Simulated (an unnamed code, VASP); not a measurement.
# Cross-check of Ta2NF2 (Ta2NF2 MXene monolayer) between VASP and the unnamed code

Aim: how closely do two programs agree when they are given the same cell, functional and k mesh? The cell is taken from a series of runs on this material, whose earlier steps may have relaxed, scaled, displaced or heated it; both programs get it as it stands.

Main program and level: unnamed code; plane waves, with VASP 6.6.1 beside it; PBE with D3(BJ).

### Step 1. The starting structure

The cell holds 5 atoms: 2 F, 2 Ta and 1 N. Cell: a = 3.280 Å, b = 3.280 Å, c = 22.662 Å, α = 90.0°, β = 90.0°, γ = 120.0°. Vacuum lies along c.

As a file:

```xyz
5
Lattice="3.2799 0.0000 0.0000 -1.6399 2.8405 0.0000 0.0000 0.0000 22.6619" Properties=species:S:1:pos:R:3
F     0.0000    1.8936    9.0000
F     1.6399    0.9468   13.6619
Ta    1.6399    0.9468   10.3362
Ta    0.0000    1.8936   12.3256
N     0.0000    0.0000   11.3309
```

### Step 2. VASP: single point, PBE with D3(BJ)

With cell and atoms fixed, the geometry can't cause a difference; cores, projectors, grids and the points listed under the comparison can.

Lines of VASP's logs that name or quote its potential files are left out.

INCAR

```
SYSTEM = Ta2NF2
PREC = Accurate
ENCUT = 520
EDIFF = 1E-06
NELM = 120
ISMEAR = -1
SIGMA = 0.02585
LREAL = .FALSE.
ALGO = Normal
GGA = PE
IVDW = 12
NBANDS = 26
LASPH = .TRUE.
LORBIT = 11
LWAVE = .FALSE.
LCHARG = .FALSE.
ISIF = 2
LDIPOL = .TRUE.
IDIPOL = 3
DIPOL = 0.5 0.5 0.5
LVHAR = .TRUE.
GGA_COMPAT = .FALSE.
NELMDL = -8
KPAR = 2
```

POSCAR

```
Ta2NF2
1.0
    3.2798885200      0.0000000000      0.0000000000
   -1.6399442600      2.8404667799      0.0000000000
    0.0000000000      0.0000000000     22.6618500274
F Ta N
2 2 1
Direct
    0.3333333333      0.6666666667      0.3971432160
    0.6666666667      0.3333333333      0.6028567840
    0.6666666667      0.3333333333      0.4561073037
    0.3333333333      0.6666666667      0.5438926963
    0.0000000000      0.0000000000      0.5000000000
```

KPOINTS

```
Automatic mesh
0
Gamma
18 18 1
0 0 0
```

Potentials, in the order of the species: F, Ta_pv and N (PBE family, release 64).

Started as:

```bash
mpirun -np 2 vasp_std
```

Numbers of over 12 decimals in the logs are rounded to 6 here.

What it wrote:

```text
[banner, memory and clock lines left out]
running    2 mpi-ranks, on    1 nodes
 distrk:  each k-point on    1 cores,    2 groups
 distr:  one band on    1 cores,    1 groups

 POSCAR found type information on POSCAR F TaN
 POSCAR found :  3 types and       5 ions
 LDA part: xc-table for (Slater+PW92), standard interpolation
 POSCAR, INCAR and KPOINTS ok, starting setup
 FFT: planning ... GRIDC
 FFT: planning ... GRID_SOFT
 FFT: planning ... GRID
 WAVECAR not read
 entering main loop
       N       E                     dE             d eps       ncg     rms          rms(c)
DAV:   1     0.380822792691E+03    0.38082E+03   -0.21598E+04  2268   0.131E+03
DAV:   2    -0.122689168451E+02   -0.39309E+03   -0.38754E+03  2394   0.347E+02
DAV:   3    -0.477267505631E+02   -0.35458E+02   -0.35104E+02  2326   0.105E+02
DAV:   4    -0.486076444779E+02   -0.88089E+00   -0.86938E+00  2560   0.169E+01
DAV:   5    -0.486261511428E+02   -0.18507E-01   -0.18447E-01  2520   0.226E+00
DAV:   6    -0.486267552819E+02   -0.60414E-03   -0.60369E-03  2590   0.394E-01
DAV:   7    -0.486267756498E+02   -0.20368E-04   -0.20363E-04  2552   0.712E-02
DAV:   8    -0.486267765656E+02   -0.91579E-06   -0.91566E-06  2414   0.151E-02    0.303E+01
DAV:   9    -0.434001508318E+02    0.52266E+01   -0.31335E+01  2440   0.335E+01    0.134E+01
DAV:  10    -0.432106171031E+02    0.18953E+00   -0.17355E+00  2256   0.867E+00    0.629E+00
DAV:  11    -0.431813419935E+02    0.29275E-01   -0.19104E-01  2454   0.278E+00    0.670E-01
DAV:  12    -0.431728166094E+02    0.85254E-02   -0.45564E-02  2520   0.117E+00    0.286E-01
DAV:  13    -0.431717271262E+02    0.10895E-02   -0.50744E-03  2334   0.510E-01    0.131E-01
DAV:  14    -0.431712252808E+02    0.50185E-03   -0.11978E-03  2500   0.208E-01    0.579E-02
DAV:  15    -0.431709979364E+02    0.22734E-03   -0.51565E-04  2624   0.165E-01    0.254E-02
DAV:  16    -0.431709557484E+02    0.42188E-04   -0.22291E-04  2464   0.843E-02    0.273E-02
DAV:  17    -0.431710423606E+02   -0.86612E-04   -0.15721E-04  2320   0.685E-02    0.951E-03
DAV:  18    -0.431712783158E+02   -0.23596E-03   -0.36318E-05  2384   0.356E-02    0.813E-03
DAV:  19    -0.431714246233E+02   -0.14631E-03   -0.10872E-05  2086   0.187E-02    0.284E-03
DAV:  20    -0.431714925121E+02   -0.67889E-04   -0.31474E-06  1892   0.842E-03    0.191E-03
DAV:  21    -0.431715476225E+02   -0.55110E-04   -0.24140E-06  1690   0.476E-03    0.626E-04
DAV:  22    -0.431715589564E+02   -0.11334E-04   -0.42102E-07  1594   0.193E-03    0.307E-04
DAV:  23    -0.431715621139E+02   -0.31576E-05   -0.12915E-07  1450   0.104E-03    0.140E-04
DAV:  24    -0.431715627935E+02   -0.67954E-06   -0.30491E-08  1312   0.669E-04
   1 F= -.44190769E+02 E0= -.44189403E+02  d E =-.273186E-02
```

Parts of OUTCAR (step 2):

```text
ion  position               nearest neighbor table
   1  0.333  0.667  0.397-   3 2.32   3 2.32   3 2.32
   2  0.667  0.333  0.603-   4 2.32   4 2.32   4 2.32
   3  0.667  0.333  0.456-   5 2.14   5 2.14   5 2.14   1 2.32   1 2.32   1 2.32   4 2.75   4 2.75
                             4 2.75
   4  0.333  0.667  0.544-   5 2.14   5 2.14   5 2.14   2 2.32   2 2.32   2 2.32   3 2.75   3 2.75
                             3 2.75
   5  0.000  0.000  0.500-   3 2.14   4 2.14   4 2.14   3 2.14   3 2.14   4 2.14

  LATTYP: Found a hexagonal cell.
 ALAT       =     3.2798885200
 C/A-ratio  =     6.9093354513

 Subroutine GETGRP returns: Found 12 space group operations
 (whereof 12 operations were pure point group operations)

The static configuration has the point symmetry D_3d.

 Found     37 irreducible k-points:

   k-points           NKPTS =     37   k-points in BZ     NKDIM =     37   number of bands    NBANDS=     26

   dimension x,y,z NGX =    24 NGY =   24 NGZ =  180
   dimension x,y,z NGXF=    48 NGYF=   48 NGZF=  360

   ENCUT  =  520.0 eV  38.22 Ry    6.18 a.u.   6.10  6.10 42.14*2*pi/ulx,y,z

   NELECT =      41.0000    total number of electrons

 k-points in reciprocal lattice and weights: Automatic mesh
   0.00000000  0.00000000  0.00000000       0.003
   0.05555556  0.00000000  0.00000000       0.019
   0.11111111  0.00000000  0.00000000       0.019
   0.16666667  0.00000000  0.00000000       0.019
   0.22222222  0.00000000  0.00000000       0.019
   0.27777778  0.00000000  0.00000000       0.019
   0.33333333  0.00000000  0.00000000       0.019
   0.38888889  0.00000000  0.00000000       0.019
   0.44444444  0.00000000  0.00000000       0.019
[...]
0.33333333  0.27777778  0.00000000       0.037
   0.33333333  0.33333333  0.00000000       0.006

 dipolmoment           0.000000      0.000000      0.000000 electrons x Angstroem

 average (electrostatic) potential at core
       1 -83.1501       2 -83.1501       3 -44.8861       4 -44.8861       5 -72.0981

 E-fermi :  -0.6282

 k-point     1 :       0.0000    0.0000    0.0000
  band No.  band energies     occupation
    ...
     18      -7.0753      2.00000
     19      -3.0675      2.00000
     20      -3.0675      2.00000
     21      -1.3055      2.00000
     22      -0.7293      1.96073
     23       0.4593      0.00000
     24       0.9629      0.00000
     25       0.9629      0.00000
     26       1.6674      0.00000

 k-point     2 :       0.0556    0.0000    0.0000
  band No.  band energies     occupation
    ...
     17      -7.2383      2.00000
     18      -7.0597      2.00000
     19      -3.1507      2.00000
     20      -3.0048      2.00000
     21      -1.2187      2.00000
     22      -0.5707      0.19509
     23       0.3651      0.00000
     24       0.6938      0.00000
     25       0.9525      0.00000
     26       1.5939      0.00000

 k-point     3 :       0.1111    0.0000    0.0000
  band No.  band energies     occupation
    ...
     17      -7.3075      2.00000
     18      -7.0318      2.00000
     19      -3.3481      2.00000
     20      -2.8226      2.00000
     21      -1.0421      2.00000
     22      -0.1994      0.00000
     23       0.2113      0.00000
     24       0.3883      0.00000
     25       0.9500      0.00000
     26       1.6564      0.00000

 Edisp (eV)   -1.01921

  Total       0.27526     0.27526     0.02351     0.00000     0.00000     0.00000
  in kB       2.08885     2.08885     0.17844     0.00000     0.00000     0.00000
  external pressure =        1.45 kB  Pullay stress =        0.00 kB

  energy-cutoff  :      520.00
  volume of cell :      211.13
      direct lattice vectors                 reciprocal lattice vectors
     3.279888520  0.000000000  0.000000000     0.304888411  0.176027406  0.000000000
    -1.639944260  2.840466780  0.000000000     0.000000000  0.352054813  0.000000000
     0.000000000  0.000000000 22.661850027     0.000000000  0.000000000  0.044127024

 POSITION                                       TOTAL-FORCE (eV/Angst)
 -----------------------------------------------------------------------------------
     -0.00000      1.89364      9.00000         0.000000     -0.000000     -0.024277
      1.63994      0.94682     13.66185        -0.000000      0.000000      0.024277
      1.63994      0.94682     10.33624         0.000000      0.000000     -0.014056
     -0.00000      1.89364     12.32561        -0.000000      0.000000      0.014056
      0.00000      0.00000     11.33093        -0.000000      0.000000     -0.000000
 -----------------------------------------------------------------------------------
    total drift:                                0.000000      0.000000      0.000000

  FREE ENERGIE OF THE ION-ELECTRON SYSTEM (eV)
  ---------------------------------------------------
  free  energy   TOTEN  =       -44.1907692977 eV

  energy  without entropy=      -44.1880374357  energy(sigma->0) =      -44.18940337

 vacuum level on the upper side and lower side of the slab         2.991         2.991

 total charge
# of ion       s       p       d       tot
------------------------------------------
    1        1.739   4.332   0.000   6.071
    2        1.739   4.332   0.000   6.071
    3        0.265   6.159   2.551   8.975
    4        0.265   6.159   2.551   8.975
    5        1.236   2.547   0.000   3.783
--------------------------------------------------
tot          5.243  23.529   5.102  33.874

[... 3 further parts left out ...]
```

This run has no spin polarisation. Its electron count is odd, so without a moment it is a metal by construction.

### Step 3. The unnamed code: single point, PBE with D3(BJ)

The unnamed code runs on its PAW soft_1 files.

The same cell, functional, mesh and smearing now go to the unnamed code, which takes its cutoff from its data sets.

input.yaml

```yaml
crystal:
  lattice:
    - [3.27988852, 0.0, 0.0]
    - [-1.63994426, 2.8404667799, 0.0]
    - [0.0, 0.0, 22.6618500274]
  atoms:
    - { symbol: F, position: [0.3333333333, 0.6666666667, 0.397143216] }
    - { symbol: Ta, position: [0.6666666667, 0.3333333333, 0.4561073037] }
    - { symbol: "N", position: [0.0, 0.0, 0.5] }
    - { symbol: Ta, position: [0.3333333333, 0.6666666667, 0.5438926963] }
    - { symbol: F, position: [0.6666666667, 0.3333333333, 0.602856784] }
kpoints:
  mp_grid: { grid: [18, 18, 1] }
  band_path:
    path: [[0, 0, 0], [0.5, 0, 0], [0.33333333, 0.33333333, 0], [0, 0, 0]]
    npoints: 16
hamiltonian:
  xc: pbe
  dispersion: d3bj
  pseudopotentials: { kind: paw, paw: { folder: soft_1 } }
scf:
  occupations: { method: fermi_dirac, width: 0.02585 }
  convergence: { dr2_threshold: 1.0e-10 }
efield:
  axis: 3
  dipole_correction: true
  ramp_position: 0.97
  ramp_width: 0.06
  amplitude: 0
output:
  dos: { projected: true, e_range: [-6, 5] }
  write_potential: true
  write_density: true
  volumetric_format: npy
  elf: true
```

Started as:

```bash
dft run input.yaml --threads 2 --pin off --max-ram 3072MiB --backend cpu --events-out ev --progress --plain --runs-dir out
```

What it wrote:

```text
Engine: dft, aarch64-unknown-linux-gnu
Pseudopotentials: kind: paw
Pseudopotential: F, paw, valence charge 7, recommended cutoff 420 eV (normal), soft_1/F.paw
Pseudopotential: Ta, paw, valence charge 13, recommended cutoff 420 eV (normal), soft_1/Ta.paw
Pseudopotential: N, paw, valence charge 5, recommended cutoff 420 eV (normal), soft_1/N.paw
Functional definition: PBE
  parameter kappa = 0.804
  parameter beta = 0.066725
  exchange = pbe_x(kappa = kappa, mu = beta*pi^2/3)
  correlation = pbe_c(beta = beta)
Crystal: 5 atoms, lattice volume = 211.127 Å³
Basis set: ecut = 420 eV, 4191 PW (Γ)
Bands: 28, of which v1, the nominal top of the filled ones, is band 23 counted from 1 (22 counted from 0)
Symmetry: 6 space group operations
k-points: 37 of 324 (time reversal used)
Non-local potential: F, projectors of the file, l = 0: 2, l = 1: 2, l = 2: 1
Non-local potential: Ta, projectors of the file, l = 0: 3, l = 1: 2, l = 2: 2, l = 3: 1
Non-local potential: N, projectors of the file, l = 0: 2, l = 1: 2, l = 2: 1
PAW form: soft (Blöchl's): semilocal exchange-correlation on the pseudo side does not see the compensation charge
PAW one-centre angular grid: F, 110 points (default); XC on 64 Gauss nodes
PAW one-centre angular grid: Ta, 590 points (default); XC on 64 Gauss nodes
PAW one-centre angular grid: N, 110 points (default); XC on 64 Gauss nodes
Initial density: superposition of atomic densities (neutral atoms: chi_scale 0, normalization atom)
Initial wavefunctions: pseudopotential atomic-orbital guess
Functional: x = pbe(κ = 0.804, μ = 0.219515), c = pbe(β = 0.066725)
SCF iter   1: F=—  HF=-21873.841151 eV  |F-HF|=—  |Δ(HF+E_count)|=         —  Δρ=6.77e-2  dr2=1.37e1  ethr=3.10e-3  p=0.000 e·Å  D=1.43e-14 V/Å  ΔV_dip=-0.00 eV  dr2_dipole=2.03e-9  V_vac-E_F(+/−)=6.00/6.00 eV  ⟨swp⟩=9.1  Hψ=5728  notcnv=0
efield: sawtooth ramp at fractional position 0.9700 (set: `efield.ramp_position`, or a place that a band, a saddle search or an elastic batch's reference lends), width 0.0600; the density the first Hamiltonian is built on has a dipole p = 0.000 e·Å; the dipole correction subtracts the counter field D = 1.43e-14 V/Å, which shifts the + side's vacuum level by -0.00 eV against the − side's; the planar-averaged density in the ramp window peaks in size at 2.0e-6 e/Å³
preconditioner: auto → LDOS  [insulator: Δε(μ)=0.100 eV  Ē_g=10.315 eV  σ=0.026 eV  W_gap=0.57  n_scr=14 (ndim 8)  ℏωp=12.8 eV  f_vac=0.683  D(μ)=1.48/eV (n_scr^D=8)  ε∞_Penn≈2.5  β→1.0]
SCF iter   2: F=—  HF=-21872.305198 eV  |F-HF|=—  |Δ(HF+E_count)|=    1.54e0  Δρ=6.70e-2  dr2=7.71e0  ethr=3.10e-3  p=-0.000 e·Å  D=-1.25e-4 V/Å  ΔV_dip=0.00 eV  dr2_dipole=1.54e-6  V_vac-E_F(+/−)=2.05/2.05 eV  ⟨swp⟩=4.1  Hψ=3028  notcnv=0  defer=29
SCF iter   3: F=—  HF=-21870.351841 eV  |F-HF|=—  |Δ(HF+E_count)|=    1.95e0  Δρ=1.64e-2  dr2=3.80e-1  ethr=3.10e-3  p=-0.000 e·Å  D=-2.16e-5 V/Å  ΔV_dip=0.00 eV  dr2_dipole=3.70e-8  V_vac-E_F(+/−)=3.88/3.87 eV  ⟨swp⟩=3.3  Hψ=2869  notcnv=0  defer=25
SCF iter   4: F=—  HF=-21870.246996 eV  |F-HF|=—  |Δ(HF+E_count)|=   1.05e-1  Δρ=2.68e-3  dr2=1.67e-2  ethr=8.44e-4  p=0.000 e·Å  D=1.75e-5 V/Å  ΔV_dip=-0.00 eV  dr2_dipole=1.48e-8  V_vac-E_F(+/−)=3.75/3.75 eV  ⟨swp⟩=2.1  Hψ=1756  notcnv=0  defer=25
SCF iter   5: F=—  HF=-21870.249840 eV  |F-HF|=—  |Δ(HF+E_count)|=   2.84e-3  Δρ=7.24e-4  dr2=2.88e-3  ethr=3.71e-5  p=-0.000 e·Å  D=-2.29e-5 V/Å  ΔV_dip=0.00 eV  dr2_dipole=5.53e-8  V_vac-E_F(+/−)=3.50/3.50 eV  ⟨swp⟩=3.4  Hψ=2286  notcnv=0  defer=26
SCF iter   6: F=—  HF=-21870.249496 eV  |F-HF|=—  |Δ(HF+E_count)|=   3.44e-4  Δρ=2.16e-4  dr2=1.19e-4  ethr=6.39e-6  p=-0.000 e·Å  D=-6.38e-7 V/Å  ΔV_dip=0.00 eV  dr2_dipole=1.37e-9  V_vac-E_F(+/−)=3.56/3.56 eV  ⟨swp⟩=2.3  Hψ=1588  notcnv=0  defer=26
SCF iter   7: F=—  HF=-21870.249580 eV  |F-HF|=—  |Δ(HF+E_count)|=   8.40e-5  Δρ=5.06e-5  dr2=8.31e-6  ethr=2.65e-7  p=-0.000 e·Å  D=-4.24e-6 V/Å  ΔV_dip=0.00 eV  dr2_dipole=8.58e-9  V_vac-E_F(+/−)=3.58/3.58 eV  ⟨swp⟩=2.5  Hψ=1871  notcnv=0  defer=26
SCF iter   8: F=—  HF=-21870.249585 eV  |F-HF|=—  |Δ(HF+E_count)|=   4.91e-6  Δρ=1.20e-5  dr2=6.35e-7  ethr=1.85e-8  p=0.000 e·Å  D=7.00e-6 V/Å  ΔV_dip=-0.00 eV  dr2_dipole=2.10e-8  V_vac-E_F(+/−)=3.58/3.58 eV  ⟨swp⟩=3.1  Hψ=2098  notcnv=0  defer=26
SCF iter   9: F=—  HF=-21870.249488 eV  |F-HF|=—  |Δ(HF+E_count)|=   9.75e-5  Δρ=3.77e-6  dr2=1.20e-7  ethr=1.41e-9  p=-0.000 e·Å  D=-5.45e-6 V/Å  ΔV_dip=0.00 eV  dr2_dipole=1.31e-8  V_vac-E_F(+/−)=3.58/3.58 eV  ⟨swp⟩=2.5  Hψ=1692  notcnv=0  defer=26
SCF iter  10: F=—  HF=-21870.249488 eV  |F-HF|=—  |Δ(HF+E_count)|=   1.74e-8  Δρ=1.51e-6  dr2=1.78e-8  ethr=2.67e-10  p=0.000 e·Å  D=2.47e-6 V/Å  ΔV_dip=-0.00 eV  dr2_dipole=2.71e-9  V_vac-E_F(+/−)=3.58/3.58 eV  ⟨swp⟩=2.3  Hψ=1446  notcnv=0  defer=26
SCF iter  11: F=—  HF=-21870.249488 eV  |F-HF|=—  |Δ(HF+E_count)|=   8.04e-9  Δρ=4.29e-7  dr2=6.70e-10  ethr=3.96e-11  p=0.000 e·Å  D=1.68e-7 V/Å  ΔV_dip=-0.00 eV  dr2_dipole=8.80e-12  V_vac-E_F(+/−)=3.58/3.58 eV  ⟨swp⟩=2.0  Hψ=1321  notcnv=0  defer=26
SCF iter  12: F=-21870.249488 eV  HF=-21870.249488 eV  |F-HF|=3.64e-12  |Δ(HF+E_count)|=  5.97e-10  Δρ=9.69e-8  dr2=2.19e-11  ethr=1.00e-12  p=0.000 e·Å  D=1.98e-8 V/Å  ΔV_dip=-0.00 eV  dr2_dipole=6.82e-13  V_vac-E_F(+/−)=3.58/3.58 eV  ⟨swp⟩=11.5  Hψ=4428  notcnv=0
SCF 1 converged in 12 iterations: F = -21870.249488 eV  dr2 = 2.19e-11
  greatest PAW one-centre occupation: 0.999 electrons in one spin orbital (limit 2), on the Ta atom at site 1 (counted from 0), in its partial waves of l = 0
NSCF: frozen V_eff on 49 k-points
efield: sawtooth ramp at fractional position 0.9700 (kept from the solve that this one continues, or follows in the run), width 0.0600; the density the first Hamiltonian is built on has a dipole p = 0.000 e·Å; the dipole correction subtracts the counter field D = 1.98e-8 V/Å, which shifts the + side's vacuum level by -0.00 eV against the − side's; the planar-averaged density in the ramp window peaks in size at 2.7e-6 e/Å³
WARN: The output density's exchange-correlation potential varies sharply where the density is thin. Do not read a vacuum level from v_tot or v_xc, or from such a field of the output density. On a cell that repeats whose density bears no net charge and no dipole along the vacuum's axis use v_es (v_loc + v_h of the components); under efield.dipole_correction with no amplitude use v_es + v_field, which holds any externa [...]
SCF converged after 12 iterations
Free energy (F): -21870.249488 eV
Harris-Foulkes:  -21870.249488 eV  (|F-HF|=3.64e-12)
Internal energy: -21870.246669 eV  (E = F + TS)
E sigma→0 (E₀):  -21870.248079 eV
Entropy (-TS):   -0.002818 eV (-0.564 meV/atom)
Fermi energy:    1.965653 eV
Dipole field:    D = -0.000001 V/Å  (p = -0.000001 e·Å, saw-weighted, corrected)
Work function:   Φ+ = 3.5799 eV   Φ− = 3.5799 eV
Levels:          The Fermi level and band energies are counted from a zero that moves with the ramp; work functions are not
--- Per-component energies (eV) ---
  E_band       = -909.655789
  E_kinetic    = 1318.024662
  E_local      = -45388.754158  (includes V_loc(G=0)·N_el)
  E_nonlocal   = 187.050294
  E_hartree    = 22043.533389
  E_xc         = -857.048963
  E_vxc        = -741.714824  (∫ρ·V_xc dr)
  E_paw        = -17147.030303  (= ΣΔE_a)
  E_vpaw       = -371.330873  (= ΣTr[D̂ρ^β])
  E_aug_tail   = 0.002487  (compensation charges beyond the density's cutoff)
  E_efield     = 0.000000  (sawtooth field / dipole correction)
  E_vefield    = 0.000000  (∫n·V_field dr)
  E_ewald      = 17974.995244
  E_disp       = -1.019322  (pairwise vdW)
  E_smearing   = -0.002818  (= −TS)
  E_closure    = -0.000000  (closes the sum)
  Σ components = -21870.249488   (vs F -21870.249488, Δ=0.00e0)
--- Band table (eV; the first three rows and the last of 37) ---
  k-point 0: bands = [... 19 lower, -4.5063, -0.4646, -0.4646, 1.2830, 1.8510, 3.0438, 3.5680, 3.5680, ... 1 higher]
  k-point 1: bands = [... 19 lower, -4.4907, -0.5488, -0.4022, 1.3702, 2.0107, 2.9493, 3.2924, 3.5571, ... 1 higher]
  k-point 2: bands = [... 19 lower, -4.4626, -0.7480, -0.2208, 1.5486, 2.3857, 2.7938, 2.9832, 3.5538, ... 1 higher]
  k-point 36: bands = [... 19 lower, -4.6272, 0.3117, 0.3117, 0.4017, 4.0196, 4.0196, 4.2797, 5.2167, ... 1 higher]
```

The job ended after 20 s (2 threads of Arm Neoverse V2, shared host; peak memory 0.55 GiB).

In the SCF lines HF is the Harris–Foulkes energy and dr2 the Hartree energy of the density residual, in eV; the loop may stop once dr2 is under the threshold and the program's other checks hold. Hψ counts applications of the Hamiltonian.

### Step 4. Differences

Known differences besides the potentials themselves: the data sets hold 45 valence electrons in the unnamed code (on its PAW soft_1 files) and 41 in VASP; the cutoff is 420 eV in the unnamed code and 520 eV in VASP. Total energies have different zeros and are not compared.

The two programs side by side:

```csv
quantity,unnamed code,VASP,difference
"work function, lower of the two faces (eV)",3.58,3.62,-0.04
"work function, higher of the two faces (eV)",3.58,3.62,-0.04
```

Where the cell holds vacuum, a pressure given here is an average over it and none of the material.

### Step 5. Outcome

| Quantity | Value |
| --- | --- |
| difference in work function, lower of the two faces (single point, PBE with D3(BJ)) | -0.039 eV |

The difference in work function, lower of the two faces is -0.039 eV (single point, PBE with D3(BJ)). The data sets hold unlike numbers of valence electrons (45 in the unnamed code and 41 in VASP), so part of the differences may come from the potentials. How closely two codes agree says nothing of how well the functional describes the real material.

[Lines on the potential files, build, host, timing and source positions are cut from VASP's logs without a mark.]

[Logs are printed without paths, hosts, clocks, repeated set-up lines and the standing remarks that a program may print on its own settings, such as how far it seeks lower states.]

[Hosts, paths, dates, database ids (printed as entryN), source tags and the programs' standing remarks are cut or masked in the printed files.]

[VASP runs that did not converge can be left out without a line of their own.]
